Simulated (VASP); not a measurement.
A 63-atom supercell of SiC (zinc blende) holds V on the Si site with a neighbouring C vacancy in charge state -1. It is relaxed twice, with the total moment held at 0 and at 2 μB. The numbers are results of PBE GGA, VASP's PBE PAW potentials (set 64) (plane waves; VASP 6.6.1), not measurements. Run with PREC = Normal, LREAL = Auto, ISYM = 0, NELECT = 262.0, EDIFF = 1E-5, 400 eV cut-off, 1×1×1 Γ-centred mesh, Gaussian smearing of 0.050 eV, potentials Si C V_sv.

The cell is charged, with a uniform compensating background. The supercell is sampled at Γ alone, which is coarse: total energies, pressure and levels can be off, energies of defects by several tenths of an eV.

Q: Which spin state lies lower, and by how much?

A: The state with 2 μB lies lower, by 0.18 eV.

The cell is a supercell with a defect, built from SiC (zinc blende). The run at 0 μB is not spin-polarised, so no state with opposed local moments was tried there. The run at 2 μB is spin-polarised.
